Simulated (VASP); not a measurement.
Method: revTPSS meta-GGA, VASP's PBE PAW potentials (set 64) (plane waves; VASP).

The input files of a VASP run:

KPOINTS:
```
Automatic mesh
0
Gamma
5 5 4
0 0 0
```

**POSCAR**
```
Se
1.0
  2.1731022707  -3.7639235289   0.0000000000
  2.1731022707   3.7639235289   0.0000000000
  0.0000000000   0.0000000000   5.0453047390
Se
3
Cartesian
  0.4950661733   0.8574797620   3.3635381744
  3.3560721949  -0.0000000000   0.0000000000
  0.4950661733  -0.8574797620   1.6817665646
```

INCAR:
```
SYSTEM = Se
PREC = Accurate
ENCUT = 520
EDIFF = 1E-6
NELM = 100
ALGO = Normal
LREAL = .FALSE.
LASPH = .TRUE.
ISMEAR = 0
SIGMA = 0.05
METAGGA = RTPSS
LMIXTAU = .TRUE.
LMAXMIX = 4
LWAVE = .FALSE.
LCHARG = .FALSE.
IBRION = 2
ISIF = 3
NSW = 60
EDIFFG = -0.02
```

POTCAR, in this order: Se (PBE.64 set). Program: vasp_std.

The run wrote:

OUTCAR:
```
 ion  position               nearest neighbor table
   1  0.000  0.228  0.667-   2 2.40   3 2.40
   2  0.772  0.772  0.000-   1 2.40   3 2.40
   3  0.228  0.000  0.333-   2 2.40   1 2.40
  LATTYP: Found a hexagonal cell.
 ALAT       =     4.3462045293
 C/A-ratio  =     1.1608530397
 Subroutine PRICEL returns:
 Original cell was already a primitive cell.
 Subroutine GETGRP returns: Found  6 space group operations
The static configuration has the point symmetry C_2 .
 The point group associated with its full space group is D_3 .
The dynamic configuration has the point symmetry C_2 .
 Subroutine INISYM returns: Found  6 space group operations
 Subroutine IBZKPT returns following result:
 Found     17 irreducible k-points:

 Following reciprocal coordinates:
            Coordinates               Weight
  0.000000  0.000000  0.000000      1.000000
  0.200000 -0.000000  0.000000      6.000000
  0.400000 -0.000000  0.000000      6.000000
  0.200000  0.200000  0.000000      6.000000
  0.400000  0.200000  0.000000      6.000000
  0.000000  0.000000  0.250000      2.000000
  0.200000 -0.000000  0.250000      6.000000
 -0.000000  0.200000  0.250000      6.000000
  0.400000 -0.000000  0.250000      6.000000
 -0.000000  0.400000  0.250000      6.000000
  0.200000  0.200000  0.250000     12.000000
  0.400000  0.200000  0.250000     12.000000
  0.000000  0.000000  0.500000      1.000000
  0.200000 -0.000000  0.500000      6.000000
  0.400000 -0.000000  0.500000      6.000000
  0.200000  0.200000  0.500000      6.000000
  0.400000  0.200000  0.500000      6.000000
   k-points           NKPTS =     17   k-points in BZ     NKDIM =     17   number of bands    NBANDS=     13
   number of dos      NEDOS =    301   number of ions     NIONS =      3
   total plane-waves  NPLWV =  40960
   dimension x,y,z NGX =    32 NGY =   32 NGZ =   40
...
```

### OSZICAR
```
       N       E                     dE             d eps       ncg     rms          rms(c)
DAV:   1     0.106789612386E+03    0.10679E+03   -0.73252E+03   442   0.116E+03
DAV:   2     0.168744180427E+02   -0.89915E+02   -0.86922E+02   620   0.192E+02
DAV:   3     0.106211525805E+02   -0.62533E+01   -0.62163E+01   532   0.559E+01
DAV:   4     0.105616427413E+02   -0.59510E-01   -0.59453E-01   537   0.639E+00
DAV:   5     0.105611604446E+02   -0.48230E-03   -0.48220E-03   547   0.556E-01    0.742E+00
DAV:   6     0.123294643586E+02    0.17683E+01   -0.74320E+00   442   0.314E+01    0.386E+00
DAV:   7     0.121818800588E+02   -0.14758E+00   -0.67047E-01   447   0.938E+00    0.158E+00
DAV:   8     0.135643338179E+02    0.13825E+01   -0.15254E+00   442   0.155E+01    0.129E+00
DAV:   9     0.120739524082E+02   -0.14904E+01   -0.10458E+00   442   0.123E+01    0.211E-01
DAV:  10     0.120649561426E+02   -0.89963E-02   -0.26263E-02   517   0.151E+00    0.119E-01
DAV:  11     0.120602651991E+02   -0.46909E-02   -0.27352E-03   477   0.566E-01    0.814E-02
DAV:  12     0.120610415553E+02    0.77636E-03   -0.29270E-03   462   0.455E-01    0.114E-01
DAV:  13     0.120599521329E+02   -0.10894E-02   -0.79693E-04   457   0.272E-01    0.348E-02
DAV:  14     0.120598866127E+02   -0.65520E-04   -0.21999E-05   572   0.446E-02    0.235E-02
DAV:  15     0.120598743667E+02   -0.12246E-04   -0.46159E-05   467   0.593E-02    0.964E-03
DAV:  16     0.120598540587E+02   -0.20308E-04   -0.13949E-05   467   0.415E-02    0.716E-03
DAV:  17     0.120598504622E+02   -0.35965E-05   -0.12553E-06   366   0.112E-02    0.498E-03
DAV:  18     0.120598512366E+02    0.77445E-06   -0.23286E-06   398   0.125E-02
   1 F= 0.12059851E+02 E0= 0.12059851E+02  d E =0.120599E+02
```

OUTCAR:
```
------------------------ aborting loop because EDIFF is reached ----------------------------------------
  FORCE on cell =-STRESS in cart. coord.  units (eV):
  Direction    XX          YY          ZZ          XY          YZ          ZX
  --------------------------------------------------------------------------------------
  Total       -0.0461566     -0.0461566     -0.0574623      0.0000000     -0.0000000      0.0000000
  in kB       -0.8959964     -0.8959964     -1.1154625      0.0000000     -0.0000000      0.0000000
  external PRESSURE =      -0.9691517 kB  Pullay stress =       0.0000000 kB
  volume of cell :       82.54
      direct lattice vectors                 reciprocal lattice vectors
     2.173102271 -3.763923529  0.000000000     0.230085812 -0.132840106  0.000000000
     2.173102271  3.763923529  0.000000000     0.230085812  0.132840106  0.000000000
     0.000000000  0.000000000  5.045304739     0.000000000  0.000000000  0.198204083
 POSITION                                       TOTAL-FORCE (eV/Angst)
 -----------------------------------------------------------------------------------
      0.49507      0.85748      3.36354        -0.004782     -0.008283     -0.000000
      3.35607      0.00000      0.00000         0.009564      0.000000     -0.000000
      0.49507     -0.85748      1.68177        -0.004782      0.008283      0.000000
 -----------------------------------------------------------------------------------
    total drift:                               -0.000212     -0.000439      0.000008
  FREE ENERGIE OF THE ION-ELECTRON SYSTEM (eV)
  ---------------------------------------------------
  free  energy   TOTEN  =        12.0598512366 eV

  energy  without entropy=       12.0598512366  energy(sigma->0) =       12.05985124

 reached required accuracy - stopping structural energy minimisation
```
(Selected blocks of OUTCAR.)

File OUTCAR:
```
 val. band max:        2.3984386698   @ k =   0.4000   0.2000   0.5000

 cond. band min:       3.7120908890   @ k =   0.4000   0.2000   0.5000


 Fermi energy:         2.6693595735

 k-point     1 :       0.0000    0.0000    0.0000
  band No.  band energies     occupation
      1     -13.3870      2.00000
      2      -9.3613      2.00000
      3      -9.3613      2.00000
      4      -1.2658      2.00000
      5      -1.2658      2.00000
      6      -1.1908      2.00000
      7       0.4242      2.00000
      8       0.4242      2.00000
      9       1.9776      2.00000
     10       4.3138      0.00000
     11       4.3138      0.00000
     12       4.7155      0.00000
     13       8.7873      0.00000

 k-point     2 :       0.2000   -0.0000    0.0000
  band No.  band energies     occupation
      1     -13.2250      2.00000
      2      -9.5001      2.00000
      3      -9.3437      2.00000
      4      -2.1575      2.00000
      5      -1.6999      2.00000
      6      -1.0607      2.00000
      7       0.4779      2.00000
      8       0.8664      2.00000
      9       1.7005      2.00000
     10       4.2812      0.00000
     11       4.3617      0.00000
     12       5.0659      0.00000
     13       8.6738      0.00000

 k-point     3 :       0.4000   -0.0000    0.0000
  band No.  band energies     occupation
      1     -12.9128      2.00000
      2      -9.8108      2.00000
      3      -9.3134      2.00000
      4      -2.6321      2.00000
      5      -2.1329      2.00000
      6      -1.0869      2.00000
      7      -0.2117      2.00000
      8       0.7130      2.00000
      9       1.4375      2.00000
     10       4.3747      0.00000
     11       4.7337      0.00000
     12       6.2587      0.00000
     13       7.8536      0.00000

 k-point     4 :       0.2000    0.2000    0.0000
  band No.  band energies     occupation
      1     -12.9807      2.00000
      2      -9.6688      2.00000
      3      -9.3958      2.00000
...
```

Without a dispersion term in the relaxation, distances and binding between the weakly bound layers, chains or molecules are unreliable, and so is what depends on them.

The compound is Se in the trig structure. It was relaxed first. The start is the result of an earlier pass. The printed band edges are only those on the 5×5×4 mesh, which misses the zone's K and H points, so the gap between them is an upper bound and too wide.
